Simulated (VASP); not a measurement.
# MoW3 (P4/mmm) in VASP: single point with PBE

Aim: the single point of MoW3 with PBE.

Everything below comes from runs of VASP 6.6.1. Logs are shortened: lines on timing, memory, paths and dates and some standing lists are left out, and cuts for length are marked.

### 1 The cell of the first run

The typed cell holds 4 atoms: a = 4.729 Å, b = 4.729 Å, c = 4.730 Å, α = 90.00°, β = 90.00°, γ = 90.00°.

The cell was generated, and may not be a known phase.

### 2 Single point, PBE

INCAR reads:

```
PREC = Accurate
ENCUT = 500
EDIFF = 1E-6
ISMEAR = 0
SIGMA = 0.2
LREAL = F
LASPH = T
NELM = 120
ALGO = Normal
ISIF = 2
LWAVE = F
LCHARG = F
GGA = PE
NBANDS = 36
GGA_COMPAT = F
```

KPOINTS reads:

```
regular mesh
0
Gamma
  5 5 5
```

POSCAR reads:

```
MoW3
1.0
    4.7291285708      0.0000000000      0.0000000000
    0.0000000000      4.7291285708      0.0000000000
    0.0000000000      0.0000000000      4.7301313491
Mo W
1 3
Direct
    0.0000000000      0.0000000000      0.5000000000
    0.5000000000      0.0000000000      0.5000000000
    0.0000000000      0.5000000000      0.5000000000
    0.0000000000      0.0000000000      0.0000000000
```

Potentials or basis: VASP PAW PBE potentials, release 64 (Mo_sv, W_sv).

Command:

```sh
$ cat potpaw_PBE.64/Mo_sv/POTCAR potpaw_PBE.64/W_sv/POTCAR > POTCAR
$ mpirun -np 1 vasp_std > vasp.out
```

OUTCAR:

```text
PREC = Accurate
   ENCUT = 500
   EDIFF = 1E-6
   ISMEAR = 0
   LREAL = F
   LASPH = T
   NELM = 120
   ISIF = 2
   GGA = PE

 ion  position               nearest neighbor table
   1  0.000  0.000  0.500-   2 2.36   3 2.36   3 2.36   2 2.36   4 2.37   4 2.37
   2  0.500  0.000  0.500-   1 2.36   1 2.36   3 3.34   3 3.34   3 3.34   3 3.34   4 3.34   4 3.34
                             4 3.34   4 3.34
   3  0.000  0.500  0.500-   1 2.36   1 2.36   2 3.34   2 3.34   2 3.34   2 3.34   4 3.34   4 3.34
                             4 3.34   4 3.34
   4  0.000  0.000  0.000-   1 2.37   1 2.37   3 3.34   2 3.34   2 3.34   3 3.34   3 3.34   3 3.34
                             2 3.34   2 3.34

  LATTYP: Found a simple tetragonal cell.
 ALAT       =     4.7291285708
 C/A-ratio  =     1.0002120429

  Lattice vectors:

 A1 = (   4.7291285708,   0.0000000000,   0.0000000000)
 A2 = (   0.0000000000,   4.7291285708,   0.0000000000)
 A3 = (   0.0000000000,   0.0000000000,   4.7301313491)

Analysis of symmetry for initial positions (statically):
=====================================================================
 Subroutine PRICEL returns:
 Original cell was already a primitive cell.

 Routine SETGRP: Setting up the symmetry group for a
 simple tetragonal supercell.

 Subroutine GETGRP returns: Found 16 space group operations
 (whereof 16 operations were pure point group operations)
 out of a pool of 16 trial point group operations.

The static configuration has the point symmetry D_4h.

Analysis of symmetry for dynamics (positions and initial velocities):
=====================================================================
 Subroutine PRICEL returns:
 Original cell was already a primitive cell.

 Routine SETGRP: Setting up the symmetry group for a
 simple tetragonal supercell.

 Subroutine GETGRP returns: Found 16 space group operations
 (whereof 16 operations were pure point group operations)
 out of a pool of 16 trial point group operations.

The dynamic configuration has the point symmetry D_4h.

 Subroutine INISYM returns: Found 16 space group operations
 (whereof 16 operations are pure point group operations),
 and found     1 'primitive' translations

----------------------------------------------------------------------------------------

                                     Primitive cell

  volume of cell :     105.7878

  direct lattice vectors                    reciprocal lattice vectors
     4.729128571  0.000000000  0.000000000     0.211455448  0.000000000  0.000000000
     0.000000000  4.729128571  0.000000000     0.000000000  0.211455448  0.000000000
     0.000000000  0.000000000  4.730131349     0.000000000  0.000000000  0.211410620

  length of vectors
     4.729128571  4.729128571  4.730131349     0.211455448  0.211455448  0.211410620

  position of ions in fractional coordinates (direct lattice)
     0.000000000  0.000000000  0.500000000
     0.500000000  0.000000000  0.500000000
     0.000000000  0.500000000  0.500000000
     0.000000000  0.000000000  0.000000000

  ion indices of the primitive-cell ions
   primitive index   ion index
                 1           1
                 2           2
                 3           3
                 4           4

----------------------------------------------------------------------------------------

 KPOINTS: regular mesh

Automatic generation of k-mesh.
 Grid dimensions read from file:
 generate k-points for:    5    5    5

 Generating k-lattice:

  Cartesian coordinates                     Fractional coordinates (reciprocal lattice)
     0.042291090  0.000000000  0.000000000     0.200000000  0.000000000  0.000000000
     0.000000000  0.042291090  0.000000000     0.000000000  0.200000000  0.000000000
     0.000000000  0.000000000  0.042282124     0.000000000  0.000000000  0.200000000

  Length of vectors
     0.042291090  0.042291090  0.042282124

  Shift w.r.t. Gamma in fractional coordinates (k-lattice)
     0.000000000  0.000000000  0.000000000

 Subroutine IBZKPT returns following result:
 ===========================================

 Found     18 irreducible k-points:

 Following reciprocal coordinates:
            Coordinates               Weight
  0.000000  0.000000  0.000000      1.000000
  0.200000  0.000000  0.000000      4.000000
  0.400000  0.000000  0.000000      4.000000
  0.200000  0.200000  0.000000      4.000000
  0.400000  0.200000  0.000000      8.000000
  0.400000  0.400000  0.000000      4.000000
[... 10 lines left out ...]
  0.400000  0.200000  0.400000     16.000000
  0.400000  0.400000  0.400000      8.000000
   k-points           NKPTS =     18   k-points in BZ     NKDIM =     18   number of bands    NBANDS=     36
   number of dos      NEDOS =    301   number of ions     NIONS =      4
   total plane-waves  NPLWV =  46656
   dimension x,y,z NGX =    36 NGY =   36 NGZ =   36
   dimension x,y,z NGXF=    72 NGYF=   72 NGZF=   72
   ions per type =               1   3
   NGX,Y,Z   is equivalent  to a cutoff of  12.66, 12.66, 12.65 a.u.
   NGXF,Y,Z  is equivalent  to a cutoff of  25.31, 25.31, 25.31 a.u.
 SYSTEM =  unknown system
   PREC   = accura    normal or accurate (medium, high low for compatibility)
   ISTART =      0    job   : 0-new  1-cont  2-samecut
   ICHARG =      2    charge: 1-file 2-atom 10-const
   ISPIN  =      1    spin polarized calculation?
   LNONCOLLINEAR =      F non collinear calculations
   LSORBIT =      F    spin-orbit coupling
   LASPH  =      T    aspherical Exc in radial PAW
   ENCUT  =  500.0 eV  36.75 Ry    6.06 a.u.   8.62  8.62  8.62*2*pi/ulx,y,z
   NELM   =    120;   NELMIN=  2; NELMDL= -5     # of ELM steps
   EDIFF  = 0.1E-05   stopping-criterion for ELM
   LREAL  =      F    real-space projection
   EDIFFG = 0.1E-04   stopping-criterion for IOM
   NSW    =      0    number of steps for IOM
   IBRION =     -1    ionic relax: 0-MD 1-quasi-New 2-CG
   NFREE  =      0    steps in history (QN), initial steepest desc. (CG)
   ISIF   =      2    stress and relaxation
   ISYM   =      2    0-nonsym 1-usesym 2-fastsym
   POTIM  = 0.5000    time-step for ionic-motion
   TEBEG  =    0.0;   TEEND  =   0.0 temperature during run
   PSTRESS=    0.0 pullay stress
   NELECT =      56.0000    total number of electrons
   NUPDOWN=      -1.0000    fix difference up-down
   EMIN   =  10.00;   EMAX   =-10.00  energy-range for DOS
   EFERMI =   0.00;   METHOD = LEGACY
   ISMEAR =     0;   SIGMA  =   0.20  broadening in eV -4-tet -1-fermi 0-gaus
   EFERMI_NEDOS =   21; number of points for ismear=-14 and -15
   IALGO  =     38    algorithm
   IMIX   =      4    mixing-type and parameters
     AMIX     =   0.40;   BMIX     =  1.00
     AMIX_MAG =   1.60;   BMIX_MAG =  1.00
  volume/ion in A,a.u.               =      26.45       178.47
  Fermi-wavevector in a.u.,A,eV,Ry     =   1.324318  2.502599 23.862153  1.753819
  Thomas-Fermi vector in A             =   2.453862
   LORBIT       =      0    0 simple, 1 ext, 2 COOP (PROOUT), +10 PAW based schemes
   GGA     = PE    functional components
   LHFCALC =     F    Hartree Fock is set to
   AEXX    =    0.0000 exact exchange contribution
   IVDW    =     0    specifies the selected vdW correction
   LEPSILON=     F    determine dielectric tensor
   LRPA    =     F    only Hartree local field effects (RPA)
 non-spin polarized calculation
 Gauss-broadening in eV      SIGMA  =   0.20
  energy-cutoff  :      500.00
  volume of cell :      105.79
 maximum number of plane-waves:      2721
 NGX is ok and might be reduce to    36
   NGX = 17   NGY = 17   NGZ = 17

 number of electron      56.0000007 magnetization

 Free energy of the ion-electron system (eV)
  ---------------------------------------------------
  ext. energy  EPLUGINS =         0.00000000
  ---------------------------------------------------
  free energy    TOTEN  =       -37.69330767 eV

  energy without entropy =      -37.64546315  energy(sigma->0) =      -37.66938541

 E-fermi :   5.1309     XC(G=0): -10.2587

 val. band max:        5.0019545776   @ k =   0.2000   0.0000   0.2000
 cond. band min:       5.1322099422   @ k =   0.0000   0.0000   0.4000
 fundamental gap:      0.1302553645
 Fermi energy:         5.1308554097

 k-point     1 :       0.0000    0.0000    0.0000
  band No.  band energies     occupation
      1     -69.2730      2.00000
      2     -69.2563      2.00000
      3     -69.2559      2.00000
      4     -55.3200      2.00000
      5     -33.9887      2.00000
      6     -33.9887      2.00000
[... 28 lines left out ...]
     35       7.3528      0.00000
     36       8.8503      0.00000

 k-point     2 :       0.2000    0.0000    0.0000
  band No.  band energies     occupation
      1     -69.2716      2.00000
      2     -69.2573      2.00000
      3     -69.2561      2.00000
      4     -55.3233      2.00000
      5     -33.9827      2.00000
      6     -33.9814      2.00000
[... 28 lines left out ...]
     35       8.6061      0.00000
     36       8.6747      0.00000

 k-point     3 :       0.4000    0.0000    0.0000
  band No.  band energies     occupation
      1     -69.2683      2.00000
      2     -69.2603      2.00000
      3     -69.2562      2.00000
      4     -55.3287      2.00000
      5     -33.9726      2.00000
      6     -33.9714      2.00000
[... 28 lines left out ...]
     35       8.5224      0.00000
     36       9.1398      0.00000
[... 508 lines left out ...]
 k-point    17 :       0.4000    0.2000    0.4000
  band No.  band energies     occupation
      1     -69.2637      2.00000
      2     -69.2609      2.00000
      3     -69.2596      2.00000
      4     -55.3407      2.00000
      5     -33.8187      2.00000
      6     -33.5841      2.00000
[... 28 lines left out ...]
     35       7.1333      0.00000
     36       7.7399      0.00000

 k-point    18 :       0.4000    0.4000    0.4000
  band No.  band energies     occupation
      1     -69.2625      2.00000
      2     -69.2610      2.00000
      3     -69.2606      2.00000
      4     -55.3461      2.00000
      5     -33.5956      2.00000
      6     -33.5493      2.00000
[... 28 lines left out ...]
     35       7.1312      0.00000
     36       7.2680      0.00000

------------------------ aborting loop because EDIFF is reached ----------------------------------------

  FORCE on cell =-STRESS in cart. coord.  units (eV):
  Direction    XX          YY          ZZ          XY          YZ          ZX
  --------------------------------------------------------------------------------------
  -------------------------------------------------------------------------------------
  Total        0.6834767      0.6834767      0.6468606      0.0000000      0.0000000      0.0000000
  in kB       10.3513950     10.3513950      9.7968354      0.0000000      0.0000000      0.0000000
  external PRESSURE =      10.1665418 kB  Pullay stress =       0.0000000 kB

 VOLUME and BASIS-vectors are now :
 -----------------------------------------------------------------------------
  energy-cutoff  :      500.00
  volume of cell :      105.79
      direct lattice vectors                 reciprocal lattice vectors
     4.729128571  0.000000000  0.000000000     0.211455448  0.000000000  0.000000000
     0.000000000  4.729128571  0.000000000     0.000000000  0.211455448  0.000000000
     0.000000000  0.000000000  4.730131349     0.000000000  0.000000000  0.211410620

 POSITION                                       TOTAL-FORCE (eV/Angst)
 -----------------------------------------------------------------------------------
      0.00000      0.00000      2.36507         0.000000      0.000000      0.000000
      2.36456      0.00000      2.36507         0.000000      0.000000      0.000000
      0.00000      2.36456      2.36507         0.000000      0.000000      0.000000
      0.00000      0.00000      0.00000         0.000000      0.000000      0.000000
 -----------------------------------------------------------------------------------
    total drift:                                0.000000      0.000000      0.000000

  FREE ENERGIE OF THE ION-ELECTRON SYSTEM (eV)
  ---------------------------------------------------
  free  energy   TOTEN  =       -37.6933076694 eV

  energy  without entropy=      -37.6454631494  energy(sigma->0) =      -37.66938541
```

Run time: 62 s. Hardware: 1 thread of Intel Xeon 8259CL, shared host; peak memory 0.2 GiB.

What came out:

| Quantity | Value |
| --- | --- |
| Free energy | -37.6933 eV |
| Pressure | 1.0 GPa |
| Band gap on the k mesh | zero (bands 28 and 29 overlap by 1.21 eV) |

Caveat: spin-orbit coupling is left out, which moves the levels of the heavy elements.

The gap in the log of VASP goes by the Fermi energy; the results here count the filled bands.